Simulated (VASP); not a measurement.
# Ta5Sb4 (P1) in VASP: single point with r2SCAN

Aim: the single point of Ta5Sb4 with r2SCAN.

All numbers are computed with VASP 6.6.1; they aren't measurements. Logs are shortened: lines on timing, memory, paths and dates and some standing lists are left out, and cuts for length are marked.

## (1) The cell of the first run

The typed cell holds 9 atoms: a = 3.497 Å, b = 7.377 Å, c = 7.363 Å, α = 93.50°, β = 103.10°, γ = 76.05°.

## (2) Single point, r2SCAN

The input, POSCAR:

```
Ta5Sb4
1.0
    0.0189510000      0.0084370000      3.4971860000
    5.0544490000     -5.0750760000      1.7637820000
    5.0442470000      5.0838250000     -1.7090250000
Ta Sb
5 4
Direct
    0.0214120000      0.9720690000      0.9822500000
    0.3799640000      0.0365460000      0.6944750000
    0.2961810000      0.3099180000      0.0574100000
    0.6995340000      0.9743980000      0.3041210000
    0.6486170000      0.6884050000      0.9424640000
    0.0966560000      0.2720520000      0.3773560000
    0.2894160000      0.6645530000      0.2573490000
    0.9642470000      0.7363490000      0.6779090000
    0.6925570000      0.3542290000      0.7427970000
```

The input, INCAR.step1:

```
SYSTEM = Ta5Sb4
ALGO = Normal
EDIFF = 1E-4
ENCUT = 520
GGA = PE
ISMEAR = -1
LASPH = .TRUE.
LCHARG = .FALSE.
LREAL = .FALSE.
LWAVE = .TRUE.
NBANDS = 48
NELM = 60
PREC = Accurate
SIGMA = 0.1
```

The input, INCAR.step2:

```
SYSTEM = Ta5Sb4
ALGO = Normal
EDIFF = 1E-7
ENCUT = 520
ISIF = 2
ISMEAR = -1
ISTART = 1
LASPH = .TRUE.
LCHARG = .TRUE.
LELF = .TRUE.
LMIXTAU = .TRUE.
LREAL = .FALSE.
LVHAR = .TRUE.
LWAVE = .FALSE.
METAGGA = R2SCAN
NBANDS = 48
NELM = 60
PREC = Accurate
SIGMA = 0.1
```

The input, KPOINTS:

```
Automatic mesh
0
Gamma
  5 3 3
  0 0 0.5
```

Potentials or basis: VASP PAW PBE potentials, release 64 (Ta_pv, Sb).

Started as:

```console
> cat potpaw_PBE.64/Ta_pv/POTCAR potpaw_PBE.64/Sb/POTCAR > POTCAR
> cp INCAR.step1 INCAR
> mpirun -np 1 vasp_std > vasp.out
> cp INCAR.step2 INCAR
> mpirun -np 1 vasp_std > vasp.out
```

OUTCAR:

```text
SYSTEM = Ta5Sb4
   EDIFF = 1E-7
   ENCUT = 520
   ISIF = 2
   ISMEAR = -1
   ISTART = 1
   LASPH = .TRUE.
   LREAL = .FALSE.
   METAGGA = R2SCAN
   NELM = 60
   PREC = Accurate

 ion  position               nearest neighbor table
   1  0.021  0.972  0.982-   2 2.68   5 2.69   5 2.70   8 2.75   2 2.81   4 2.84   3 2.86   4 2.95
                             7 2.97   3 3.22   9 3.24   6 3.55
   2  0.380  0.037  0.694-   8 2.64   1 2.68   9 2.79   1 2.81   6 2.84   8 2.91   9 2.99   5 3.07
                             3 3.27   4 3.28   4 3.38
   3  0.296  0.310  0.057-   6 2.65   9 2.73   1 2.86   7 2.92   4 3.02   9 3.03   5 3.16   6 3.19
                             1 3.22   2 3.27   5 3.53
   4  0.700  0.974  0.304-   7 2.75   6 2.77   6 2.83   1 2.84   7 2.94   1 2.95   3 3.02   8 3.19
                             2 3.28   5 3.29   2 3.38
   5  0.649  0.688  0.942-   8 2.53   8 2.69   1 2.69   1 2.70   9 2.78   7 2.82   7 2.91   2 3.07
                             3 3.16   4 3.29   3 3.53
   6  0.097  0.272  0.377-   3 2.65   4 2.77   4 2.83   2 2.84   9 3.13   3 3.19   9 3.27   7 3.34
                             7 3.52   1 3.55
   7  0.289  0.665  0.257-   4 2.75   5 2.82   5 2.91   3 2.92   4 2.94   1 2.97   6 3.34   8 3.50
                             6 3.52   8 3.54
   8  0.964  0.736  0.678-   5 2.53   2 2.64   5 2.69   1 2.75   2 2.91   4 3.19   9 3.28   9 3.29
                             7 3.50   7 3.54
   9  0.693  0.354  0.743-   3 2.73   5 2.78   2 2.79   2 2.99   3 3.03   6 3.13   1 3.24   6 3.27
                             8 3.28   8 3.29

  LATTYP: Found a triclinic cell.
 ALAT       =    16.1497924393
 B/A-ratio  =     0.4567635987
 C/A-ratio  =     0.8881181303
 COS(alpha) =     0.0039438653
 COS(beta)  =     0.4488580740
 COS(gamma) =     0.8891676129

  Lattice vectors:

 A1 = (   5.0457000000, -15.2424140000,   1.7394030000)
 A2 = (   5.0544490000,  -5.0750760000,   1.7637820000)
 A3 = ( -10.1074450000, -10.1760870000,  -0.0791360000)

Analysis of symmetry for initial positions (statically):
=====================================================================
 Subroutine PRICEL returns:
 Original cell was already a primitive cell.

 Routine SETGRP: Setting up the symmetry group for a
 triclinic supercell.

 Subroutine GETGRP returns: Found  1 space group operations
 (whereof  1 operations were pure point group operations)
 out of a pool of  2 trial point group operations.

The static configuration has the point symmetry C_1 .

Analysis of symmetry for dynamics (positions and initial velocities):
=====================================================================
 Subroutine PRICEL returns:
 Original cell was already a primitive cell.

 Routine SETGRP: Setting up the symmetry group for a
 triclinic supercell.

 Subroutine GETGRP returns: Found  1 space group operations
 (whereof  1 operations were pure point group operations)
 out of a pool of  2 trial point group operations.

The dynamic configuration has the point symmetry C_1 .

 Subroutine INISYM returns: Found  1 space group operations
 (whereof  1 operations are pure point group operations),
 and found     1 'primitive' translations

----------------------------------------------------------------------------------------

                                     Primitive cell

  volume of cell :     179.5336

  direct lattice vectors                    reciprocal lattice vectors
     0.018951000  0.008437000  3.497186000    -0.001633829  0.097670481  0.285717407
     5.054449000 -5.075076000  1.763782000     0.099109592 -0.098438727 -0.000299583
     5.044247000  5.083825000 -1.709025000     0.098941741  0.098270876 -0.000773238

  length of vectors
     3.497247524  7.376637313  7.362776031     0.301954680  0.139688883  0.139453330

  position of ions in fractional coordinates (direct lattice)
     0.021412000  0.972069000  0.982250000
     0.379964000  0.036546000  0.694475000
     0.296181000  0.309918000  0.057410000
     0.699534000  0.974398000  0.304121000
     0.648617000  0.688405000  0.942464000
     0.096656000  0.272052000  0.377356000
     0.289416000  0.664553000  0.257349000
     0.964247000  0.736349000  0.677909000
     0.692557000  0.354229000  0.742797000

  ion indices of the primitive-cell ions
   primitive index   ion index
                 1           1
                 2           2
                 3           3
                 4           4
                 5           5
                 6           6
                 7           7
                 8           8
                 9           9

----------------------------------------------------------------------------------------

 KPOINTS: Automatic mesh

Automatic generation of k-mesh.
 Grid dimensions read from file:
 generate k-points for:    5    3    3

 Generating k-lattice:

  Cartesian coordinates                     Fractional coordinates (reciprocal lattice)
    -0.000326766  0.019534096  0.057143481     0.200000000 -0.000000000  0.000000000
     0.033036531 -0.032812909 -0.000099861    -0.000000000  0.333333333 -0.000000000
     0.032980580  0.032756959 -0.000257746    -0.000000000 -0.000000000  0.333333333

  Length of vectors
     0.060390936  0.046562961  0.046484443

  Shift w.r.t. Gamma in fractional coordinates (k-lattice)
     0.000000000  0.000000000  0.500000000

 Subroutine IBZKPT returns following result:
 ===========================================

 Found     23 irreducible k-points:

 Following reciprocal coordinates:
            Coordinates               Weight
  0.000000  0.000000  0.166667      2.000000
  0.200000  0.000000  0.166667      2.000000
  0.400000  0.000000  0.166667      2.000000
 -0.400000  0.000000  0.166667      2.000000
 -0.200000  0.000000  0.166667      2.000000
  0.000000  0.333333  0.166667      2.000000
[... 15 lines left out ...]
 -0.400000  0.333333  0.500000      2.000000
 -0.200000  0.333333  0.500000      2.000000
   k-points           NKPTS =     23   k-points in BZ     NKDIM =     23   number of bands    NBANDS=     48
   number of dos      NEDOS =    301   number of ions     NIONS =      9
   total plane-waves  NPLWV =  87808
   dimension x,y,z NGX =    28 NGY =   56 NGZ =   56
   dimension x,y,z NGXF=    56 NGYF=  112 NGZF=  112
   ions per type =               5   4
   NGX,Y,Z   is equivalent  to a cutoff of  13.31, 12.62, 12.64 a.u.
   NGXF,Y,Z  is equivalent  to a cutoff of  26.62, 25.24, 25.29 a.u.
 SYSTEM =  Ta5Sb4
   PREC   = accura    normal or accurate (medium, high low for compatibility)
   ISTART =      1    job   : 0-new  1-cont  2-samecut
   ICHARG =      0    charge: 1-file 2-atom 10-const
   ISPIN  =      1    spin polarized calculation?
   LNONCOLLINEAR =      F non collinear calculations
   LSORBIT =      F    spin-orbit coupling
   LASPH  =      T    aspherical Exc in radial PAW
   ENCUT  =  520.0 eV  38.22 Ry    6.18 a.u.   6.50 13.72 13.69*2*pi/ulx,y,z
   NELM   =     60;   NELMIN=  2; NELMDL=  0     # of ELM steps
   EDIFF  = 0.1E-06   stopping-criterion for ELM
   LREAL  =      F    real-space projection
   EDIFFG = 0.1E-05   stopping-criterion for IOM
   NSW    =      0    number of steps for IOM
   IBRION =     -1    ionic relax: 0-MD 1-quasi-New 2-CG
   NFREE  =      0    steps in history (QN), initial steepest desc. (CG)
   ISIF   =      2    stress and relaxation
   ISYM   =      2    0-nonsym 1-usesym 2-fastsym
   POTIM  = 0.5000    time-step for ionic-motion
   TEBEG  =    0.0;   TEEND  =   0.0 temperature during run
   PSTRESS=    0.0 pullay stress
   NELECT =      75.0000    total number of electrons
   NUPDOWN=      -1.0000    fix difference up-down
   EMIN   =  10.00;   EMAX   =-10.00  energy-range for DOS
   EFERMI =   0.00;   METHOD = LEGACY
   ISMEAR =    -1;   SIGMA  =   0.10  broadening in eV -4-tet -1-fermi 0-gaus
   EFERMI_NEDOS =   21; number of points for ismear=-14 and -15
   IALGO  =     38    algorithm
   IMIX   =      4    mixing-type and parameters
     AMIX     =   0.40;   BMIX     =  1.00
     AMIX_MAG =   1.60;   BMIX_MAG =  1.00
  volume/ion in A,a.u.               =      19.95       134.62
  Fermi-wavevector in a.u.,A,eV,Ry     =   1.223808  2.312662 20.377533  1.497706
  Thomas-Fermi vector in A             =   2.358906
   LORBIT       =      0    0 simple, 1 ext, 2 COOP (PROOUT), +10 PAW based schemes
   METAGGA = R2SCAN    functional components
   LHFCALC =     F    Hartree Fock is set to
   AEXX    =    0.0000 exact exchange contribution
   IVDW    =     0    specifies the selected vdW correction
   LEPSILON=     F    determine dielectric tensor
   LRPA    =     F    only Hartree local field effects (RPA)
 non-spin polarized calculation
  energy-cutoff  :      520.00
  volume of cell :      179.53
 maximum number of plane-waves:      4860
 NGX is ok and might be reduce to    28
   NGX = 13   NGY = 27   NGZ = 27

 number of electron      75.0000004 magnetization

 Free energy of the ion-electron system (eV)
  ---------------------------------------------------
  ext. energy  EPLUGINS =         0.00000000
  ---------------------------------------------------
  free energy    TOTEN  =      -344.47042559 eV

  energy without entropy =     -344.34312201  energy(sigma->0) =     -344.40677380

 E-fermi :   8.4067     XC(G=0): -12.6226

 val. band max:        8.3558170802   @ k =   0.0000   0.0000   0.5000
 cond. band min:       8.4092491662   @ k =   0.0000   0.3333   0.5000
 fundamental gap:      0.0534320859
 Fermi energy:         8.4067206215

 k-point     1 :       0.0000    0.0000    0.1667
  band No.  band energies     occupation
      1     -27.6459      2.00000
      2     -27.6189      2.00000
      3     -27.5699      2.00000
      4     -27.4693      2.00000
      5     -27.4455      2.00000
      6     -27.3964      2.00000
[... 40 lines left out ...]
     47      11.2961      0.00000
     48      11.4569      0.00000
[... 1120 lines left out ...]
     47      11.3640      0.00000
     48      11.9046      0.00000

------------------------ aborting loop because EDIFF is reached ----------------------------------------

  FORCE on cell =-STRESS in cart. coord.  units (eV):
  Direction    XX          YY          ZZ          XY          YZ          ZX
  --------------------------------------------------------------------------------------
  -------------------------------------------------------------------------------------
  Total       14.4508002     12.2588693     13.8879963      1.0468182     -0.0641266     -1.4898282
  in kB      128.9605183    109.3994880    123.9379949      9.3419198     -0.5722725    -13.2953892
  external PRESSURE =     120.7660004 kB  Pullay stress =       0.0000000 kB

 VOLUME and BASIS-vectors are now :
 -----------------------------------------------------------------------------
  energy-cutoff  :      520.00
  volume of cell :      179.53
      direct lattice vectors                 reciprocal lattice vectors
     0.018951000  0.008437000  3.497186000    -0.001633829  0.097670481  0.285717407
     5.054449000 -5.075076000  1.763782000     0.099109592 -0.098438727 -0.000299583
     5.044247000  5.083825000 -1.709025000     0.098941741  0.098270876 -0.000773238

 POSITION                                       TOTAL-FORCE (eV/Angst)
 -----------------------------------------------------------------------------------
      9.86839      0.06044      0.11071         4.789165     -1.070860     -0.019817
      3.69502      3.34832      0.20639        -0.049316     -2.764543     -2.333396
      1.86167     -1.27850      1.48431         0.437324      0.009985      3.236323
      6.47236     -3.39314      3.64528        -0.497929      1.935017     -1.057670
      8.24582      1.30309      1.87184        -0.335084      3.646465     -1.016864
      3.28038      0.53854      0.17295        -0.195319      0.047924     -1.439488
      4.66257     -2.06190      1.74445        -0.462746      0.176755      0.666802
      7.15965     -0.28252      3.51235        -3.528217     -3.241780      2.117940
      5.55041      1.98435      1.77732        -0.157877      1.261038     -0.153829
 -----------------------------------------------------------------------------------
    total drift:                                0.000587     -0.000626      0.000415

  FREE ENERGIE OF THE ION-ELECTRON SYSTEM (eV)
  ---------------------------------------------------
  free  energy   TOTEN  =      -344.4704255889 eV

  energy  without entropy=     -344.3431220094  energy(sigma->0) =     -344.40677380
```

Wall time 24 min (1 thread of AMD EPYC 7R43 (Zen 3), shared host); peak memory 0.35 GiB.

What came out:

- Free energy: -344.4704 eV
- Pressure: 12.1 GPa
- Largest force: 5.239 eV/Å
- Band gap on the k mesh: zero (an odd number of electrons rules out a gap without spin polarisation)

Forces on the atoms (eV/Å):
```
Ta   4.789 -1.071 -0.020
Ta  -0.049 -2.765 -2.333
Ta   0.437  0.010  3.236
Ta  -0.498  1.935 -1.058
Ta  -0.335  3.646 -1.017
Sb  -0.195  0.048 -1.439
Sb  -0.463  0.177  0.667
Sb  -3.528 -3.242  2.118
Sb  -0.158  1.261 -0.154
```

Stress tensor (GPa, compression positive):
```
12.90  0.93 -1.33
 0.93 10.94 -0.06
-1.33 -0.06 12.39
```

Levels at points of the mesh, in eV from the Fermi level:
| k point | band 36 | band 37 | band 38 | band 39 | band 40 | band 41 |
| --- | --- | --- | --- | --- | --- | --- |
| (0.00, 0.00, 0.50) | -0.05 | 0.16 | 0.25 | 0.37 | 0.64 | 0.89 |

Caveat: the k points lie up to 0.38 Å⁻¹ apart, too coarse for converged energies and pressures of a metal; the PAW data sets were made with another functional, which shifts forces and pressure a little; spin-orbit coupling is left out, which moves the levels of the heavy elements.

The gap in the log of VASP goes by the Fermi energy; the results here count the filled bands.